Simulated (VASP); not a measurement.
# Vacuum and the quasiparticle gap of a sheet of ZrSeS

How does the G0W0 gap of a single sheet of ZrSeS depend on the vacuum between its repeats?

Program: VASP 6.6.1. Level of theory: PBE; plane waves and PAW (Zr_sv, S, Se), in the first sound run; inputs show where later runs differ. Results are calculated unless marked as measured.

## 1. Starting point

The cell holds 3 atoms: 1 Zr, 1 S and 1 Se. Cell: a = 4.199 Å, b = 4.199 Å, c = 11.000 Å, α = 90.0°, β = 90.0°, γ = 120.0°. Vacuum lies along c.

## 2. Relaxation

The atoms are relaxed first inside the given cell, which is kept (ISIF = 2), since band edges depend on the positions.

INCAR reads:

```
SYSTEM = ZrSeS
PREC = Accurate
ENCUT = 400
EDIFF = 1E-06
NELM = 100
ISMEAR = 0
SIGMA = 0.05
LREAL = .FALSE.
ALGO = Normal
GGA = PE
NBANDS = 18
LASPH = .TRUE.
LWAVE = .FALSE.
LCHARG = .FALSE.
KPAR = 4
IBRION = 2
NSW = 60
ISIF = 2
EDIFFG = -0.01
```

POSCAR reads:

```
ZrSeS
1.0
    4.1993936900      0.0000000000      0.0000000000
   -2.0996968450      3.6367816160      0.0000000000
    0.0000000000      0.0000000000     11.0000000000
Zr S Se
1 1 1
Direct
    0.0000000000      0.0000000000      0.5000000000
    0.3333333333      0.6666666667      0.6551248501
    0.6666666667      0.3333333333      0.3448751499
```

KPOINTS reads:

```
Automatic mesh
0
Gamma
6 6 1
0 0 0
```

The projector-augmented-wave data sets are Zr_sv, S and Se (PBE family, release 64).

Run with:

```bash
$ mpirun -np 8 vasp_std
```

Output:

```text
[banner, memory and clock lines left out]
running    8 mpi-ranks, on    1 nodes
 distrk:  each k-point on    2 cores,    4 groups
 distr:  one band on    1 cores,    2 groups

 POSCAR found type information on POSCAR ZrS Se
 POSCAR found :  3 types and       3 ions
|                                                                             |
|           W    W    AA    RRRRR   N    N  II  N    N   GGGG   !!!           |
|           W    W   A  A   R    R  NN   N  II  NN   N  G    G  !!!           |
|           W    W  A    A  R    R  N N  N  II  N N  N  G       !!!           |
|           W WW W  AAAAAA  RRRRR   N  N N  II  N  N N  G  GGG   !            |
|           WW  WW  A    A  R   R   N   NN  II  N   NN  G    G                |
|           W    W  A    A  R    R  N    N  II  N    N   GGGG   !!!           |
|                                                                             |
|     For optimal performance we recommend to set                             |
|       NCORE = 2 up to number-of-cores-per-socket                            |
|     NCORE specifies how many cores store one orbital (NPAR=cpu/NCORE).      |
|     This setting can greatly improve the performance of VASP for DFT.       |
|     The default, NCORE=1 might be grossly inefficient on modern             |
|     multi-core architectures or massively parallel machines. Do your        |
|     Unfortunately you need to use the default for GW and RPA                |
|     calculations (for HF NCORE is supported but not extensively tested      |
|     yet).                                                                   |
|                                                                             |

 LDA part: xc-table for (Slater+PW92), standard interpolation
 POSCAR, INCAR and KPOINTS ok, starting setup
 FFT: planning ... GRIDC
 FFT: planning ... GRID_SOFT
 FFT: planning ... GRID
 WAVECAR not read
 entering main loop
       N       E                     dE             d eps       ncg     rms          rms(c)
DAV:   1     0.123209398377E+03    0.12321E+03   -0.98290E+03   292   0.880E+02
DAV:   2    -0.971687580800E+01   -0.13293E+03   -0.13112E+03   332   0.215E+02
DAV:   3    -0.219138523219E+02   -0.12197E+02   -0.12160E+02   438   0.548E+01
DAV:   4    -0.221470858913E+02   -0.23323E+00   -0.23257E+00   358   0.791E+00
DAV:   5    -0.221603097927E+02   -0.13224E-01   -0.13212E-01   406   0.124E+00    0.874E+00
DAV:   6    -0.187167788962E+02    0.34435E+01   -0.12471E+01   292   0.160E+01    0.446E+00
DAV:   7    -0.186617612271E+02    0.55018E-01   -0.77838E-01   334   0.437E+00    0.251E+00
DAV:   8    -0.186448079374E+02    0.16953E-01   -0.26508E-01   300   0.284E+00    0.789E-01
DAV:   9    -0.186414307716E+02    0.33772E-02   -0.61584E-02   308   0.129E+00    0.431E-01
DAV:  10    -0.186434850187E+02   -0.20542E-02   -0.20175E-02   334   0.705E-01    0.278E-01
DAV:  11    -0.186422787733E+02    0.12062E-02   -0.86792E-03   304   0.429E-01    0.868E-02
DAV:  12    -0.186422810018E+02   -0.22284E-05   -0.52591E-04   328   0.123E-01    0.646E-02
DAV:  13    -0.186423223951E+02   -0.41393E-04   -0.16186E-04   320   0.684E-02    0.338E-02
DAV:  14    -0.186423073007E+02    0.15094E-04   -0.17943E-04   300   0.589E-02    0.154E-02
DAV:  15    -0.186423134875E+02   -0.61868E-05   -0.22695E-05   280   0.239E-02    0.885E-03
DAV:  16    -0.186423249036E+02   -0.11416E-04   -0.46315E-06   320   0.107E-02    0.360E-03
DAV:  17    -0.186423273973E+02   -0.24937E-05   -0.30760E-06   280   0.730E-03    0.145E-03
DAV:  18    -0.186423285717E+02   -0.11744E-05   -0.40431E-07   184   0.346E-03    0.101E-03
DAV:  19    -0.186423292959E+02   -0.72426E-06   -0.21910E-07   200   0.223E-03
   1 F= -.18642329E+02 E0= -.18642329E+02  d E =-.186423E+02
 curvature:   0.00 expect dE= 0.000E+00 dE for cont linesearch  0.000E+00
 trial: gam= 0.00000 g(F)=  0.597E+00 g(S)=  0.000E+00 ort = 0.000E+00 (trialstep = 0.100E+01)
 search vector abs. value=  0.597E+00
 bond charge predicted
       N       E                     dE             d eps       ncg     rms          rms(c)
DAV:   1    -0.190462727169E+02   -0.40394E+00   -0.31286E+01   252   0.361E+01    0.448E+00
DAV:   2    -0.191765458079E+02   -0.13027E+00   -0.15856E+00   300   0.753E+00    0.161E+00
DAV:   3    -0.191716850706E+02    0.48607E-02   -0.29034E-02   336   0.103E+00    0.115E+00
DAV:   4    -0.191687454398E+02    0.29396E-02   -0.94620E-03   296   0.449E-01    0.658E-01
DAV:   5    -0.191684753635E+02    0.27008E-03   -0.48233E-03   320   0.322E-01    0.125E-01
DAV:   6    -0.191684719315E+02    0.34320E-05   -0.30053E-04   320   0.102E-01    0.790E-02
DAV:   7    -0.191684716339E+02    0.29766E-06   -0.72636E-05   304   0.426E-02    0.442E-02
DAV:   8    -0.191684930393E+02   -0.21405E-04   -0.76670E-05   316   0.423E-02    0.824E-03
DAV:   9    -0.191684996991E+02   -0.66598E-05   -0.15505E-05   276   0.203E-02    0.778E-03
DAV:  10    -0.191685145413E+02   -0.14842E-04   -0.44156E-06   288   0.116E-02    0.671E-03
DAV:  11    -0.191685238025E+02   -0.92612E-05   -0.66146E-06   304   0.110E-02    0.313E-03
DAV:  12    -0.191685261853E+02   -0.23828E-05   -0.11060E-06   256   0.445E-03    0.174E-03
DAV:  13    -0.191685268115E+02   -0.62624E-06   -0.15498E-07   168   0.203E-03
   2 F= -.19168527E+02 E0= -.19168527E+02  d E =-.526198E+00
[...]
3 F= -.19759971E+02 E0= -.19759971E+02  d E =-.111764E+01
[...]
4 F= -.19763352E+02 E0= -.19763352E+02  d E =-.112102E+01
[...]
5 F= -.19784319E+02 E0= -.19784319E+02  d E =-.209667E-01
[...]
6 F= -.19785331E+02 E0= -.19785331E+02  d E =-.219786E-01
[...]
7 F= -.19785326E+02 E0= -.19785326E+02  d E =-.219733E-01
 curvature:  -1.00 expect dE=-0.145E-04 dE for cont linesearch -0.530E-05
 ZBRENT: bracketing found
 ZBRENT: accuracy reached
 trial: gam= 0.00000 g(F)=  0.146E-04 g(S)=  0.000E+00 ort =-0.354E-03 (trialstep = 0.160E+01)
 search vector abs. value=  0.146E-04
 bond charge predicted
       N       E                     dE             d eps       ncg     rms          rms(c)
DAV:   1    -0.197853367888E+02   -0.11263E-04   -0.18616E-03   252   0.235E-01    0.176E-02
DAV:   2    -0.197853429887E+02   -0.61999E-05   -0.77017E-05   286   0.469E-02    0.734E-03
DAV:   3    -0.197853426789E+02    0.30978E-06   -0.12702E-06   228   0.653E-03
   8 F= -.19785343E+02 E0= -.19785343E+02  d E =-.171205E-04
 trial-energy change:   -0.000017  1 .order   -0.000018   -0.000023   -0.000012
 step:   3.2410(harm=  3.2410)  dis= 0.00172  next Energy=   -19.785349 (dE=-0.236E-04)
 reached required accuracy - stopping structural energy minimisation
```

The job ended after 39 s (8 MPI ranks of AMD EPYC 7R43, shared host; peak memory 1.3 GiB; 5 min of CPU time).

Lines that name or quote the potential files are left out of all logs, and their timing lines are given in words.

Parts of OUTCAR (step 2):

```text
ion  position               nearest neighbor table
   1  0.000  0.000  0.500-   2 2.96   3 2.96   2 2.96   3 2.96   3 2.96   2 2.96
   2  0.333  0.667  0.655-   1 2.96   1 2.96   1 2.96
   3  0.667  0.333  0.345-   1 2.96   1 2.96   1 2.96

  LATTYP: Found a hexagonal cell.
 ALAT       =     4.1993936900
 C/A-ratio  =     2.6194257581

 Subroutine GETGRP returns: Found  6 space group operations
 (whereof  6 operations were pure point group operations)

The static configuration has the point symmetry C_3v.

 Found      7 irreducible k-points:

   k-points           NKPTS =      7   k-points in BZ     NKDIM =      7   number of bands    NBANDS=     18

   dimension x,y,z NGX =    28 NGY =   28 NGZ =   72
   dimension x,y,z NGXF=    56 NGYF=   56 NGZF=  144

   ENCUT  =  400.0 eV  29.40 Ry    5.42 a.u.   6.85  6.85 17.94*2*pi/ulx,y,z

   NELECT =      24.0000    total number of electrons

 k-points in reciprocal lattice and weights: Automatic mesh
   0.00000000  0.00000000  0.00000000       0.028
   0.16666667  0.00000000  0.00000000       0.167
   0.33333333  0.00000000  0.00000000       0.167
   0.50000000  0.00000000  0.00000000       0.083
   0.16666667  0.16666667  0.00000000       0.167
   0.33333333  0.16666667  0.00000000       0.333
   0.33333333  0.33333333  0.00000000       0.056

 average (electrostatic) potential at core
       1 -86.3634       2 -92.0163       3 -58.4538

 E-fermi :  -1.2809

 k-point     1 :       0.0000    0.0000    0.0000
  band No.  band energies     occupation
    ...
      8      -4.5483      2.00000
      9      -4.3959      2.00000
     10      -1.8871      2.00000
     11      -1.7683      2.00000
     12      -1.7683      2.00000
     13      -0.3611      0.00000
     14      -0.3611      0.00000
     15       0.6629      0.00000
     16       3.0688      0.00000
     17       3.2944      0.00000
    ...

 k-point     2 :       0.1667    0.0000    0.0000
  band No.  band energies     occupation
    ...
      8      -4.3940      2.00000
      9      -4.2480      2.00000
     10      -2.7389      2.00000
     11      -2.2281      2.00000
     12      -1.6375      2.00000
     13      -0.1350      0.00000
     14       0.1425      0.00000
     15       0.9137      0.00000
     16       2.2682      0.00000
     17       2.9835      0.00000
    ...

 k-point     3 :       0.3333    0.0000    0.0000
  band No.  band energies     occupation
    ...
      8      -4.1658      2.00000
      9      -4.0628      2.00000
     10      -3.1670      2.00000
     11      -2.7456      2.00000
     12      -1.7980      2.00000
     13      -0.0501      0.00000
     14       0.5016      0.00000
     15       0.6700      0.00000
     16       2.1942      0.00000
     17       2.8665      0.00000
    ...

  Total       -5.8571685     -5.8571685     -0.0298125      0.0000000      0.0000000     -0.0000000
  in kB      -55.8601121    -55.8601121     -0.2843232      0.0000000      0.0000000     -0.0000000
  external PRESSURE =     -37.3348491 kB  Pullay stress =       0.0000000 kB

  energy-cutoff  :      400.00
  volume of cell :      168.00
      direct lattice vectors                 reciprocal lattice vectors
     4.199393690  0.000000000  0.000000000     0.238129614  0.137484197  0.000000000
    -2.099696845  3.636781616  0.000000000     0.000000000  0.274968394  0.000000000
     0.000000000  0.000000000 11.000000000     0.000000000  0.000000000  0.090909091

 POSITION                                       TOTAL-FORCE (eV/Angst)
 -----------------------------------------------------------------------------------
      0.00000      0.00000      5.59631         0.000000      0.000000      0.000588
     -0.00000      2.42452      6.72648        -0.000000      0.000000      0.005905
      2.09970      1.21226      4.17722         0.000000     -0.000000     -0.006493
 -----------------------------------------------------------------------------------
    total drift:                               -0.000000      0.000000     -0.000301

  FREE ENERGIE OF THE ION-ELECTRON SYSTEM (eV)
  ---------------------------------------------------
  free  energy   TOTEN  =       -19.7853426789 eV

  energy  without entropy=      -19.7853426789  energy(sigma->0) =      -19.78534268

 reached required accuracy - stopping structural energy minimisation

[... 3 further parts left out ...]
```

The run keeps the 6 symmetry operations of its start, so it cannot find a distortion of lower symmetry.

Step by step:

| step | energy less that of the first step (eV) | largest force (eV/Å) |
| --- | --- | --- |
| 1 | 0.0000 | 2.7961 |
| 2 | -0.5262 | 2.0906 |
| 3 | -1.1176 | 0.5012 |
| 4 | -1.1210 | 0.5388 |
| 5 | -1.1420 | 0.1205 |
| 6 | -1.1430 | 0.0130 |
| 7 | -1.1430 | 0.0133 |
| 8 | -1.1430 | 0.0065 |

The atoms that moved most (Å):

| atom | dx | dy | dz | length |
| --- | --- | --- | --- | --- |
| S2 | 0.000 | 0.000 | -0.480 | 0.480 |
| Se3 | 0.000 | 0.000 | 0.384 | 0.384 |
| Zr1 | 0.000 | 0.000 | 0.096 | 0.096 |

The relaxed structure:

```cif
data_structure
_symmetry_space_group_name_H-M 'P 1'
_symmetry_Int_Tables_number 1
_cell_length_a 4.1994
_cell_length_b 4.1994
_cell_length_c 11.0000
_cell_angle_alpha 90.000
_cell_angle_beta 90.000
_cell_angle_gamma 120.000
_cell_volume 168.00
loop_
_atom_site_label
_atom_site_type_symbol
_atom_site_fract_x
_atom_site_fract_y
_atom_site_fract_z
_atom_site_occupancy
Zr1 Zr 0.00000 0.00000 0.50876 1
S2 S 0.33333 0.66667 0.61150 1
Se3 Se 0.66667 0.33333 0.37975 1
```

Numbers from this step:

* free energy (TOTEN): -19.79 eV
* Fermi energy: -1.281 eV

At PBE, with these data sets, the largest force is down to 0.0065 eV/Å. The lattice constant was typed and isn't relaxed: the sheet is stretched, by 6.1 N/m.

(Part 1 of 5 ends here.)

[Lines on the potential files, build, host, timing and source positions are cut from VASP's logs without a mark.]

[Logs are printed without paths, hosts, clocks, repeated set-up lines and the standing remarks that a program may print on its own settings, such as how far it seeks lower states.]

[Hosts, paths, dates, database ids (printed as entryN), source tags and the programs' standing remarks are cut or masked in the printed files.]

[Pressures printed for these runs are not shown converged in the cutoff: they can be off by several GPa and have the wrong sign.]

[In band tables of VASP the shares of atoms and orbitals are scaled to a sum of 1 inside the atoms' spheres.]
